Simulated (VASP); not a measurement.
```xyz
2
Lattice="0.0000 2.7235 2.7235 2.7235 0.0000 2.7235 2.7235 2.7235 0.0000" Properties=species:S:1:pos:R:3 pbc="T T T"
Mg     0.0000     0.0000     0.0000
Se     2.7235     2.7235     2.7235
```

Method: r2SCAN+rVV10 with spin-orbit coupling, VASP's PBE PAW potentials (set 64) (plane waves; VASP). Settings: 400 eV cut-off, 8×8×8 Γ-centred mesh, Gaussian smearing of 0.050 eV, potentials Mg Se.

### Question
The job: MgSe (space group Fm-3m), 2 atoms, r2SCAN+rVV10+SOC, static run, 400 eV, 8×8×8 Γ-centred mesh, then bands along six high-symmetry lines with 8 k-points each. Roughly how much core time does it take on a busy server core?

### Answer
About 7 core-minutes (one run on a shared machine, a rough figure). It had 29 irreducible k-points on the mesh besides those on the lines, 16 bands, up to 1508 plane waves and 15 electronic steps.

The structure comes from a measured MgSe entry (Fm-3m) of the Crystallography Open Database, whose conditions weren't checked. It was relaxed first.
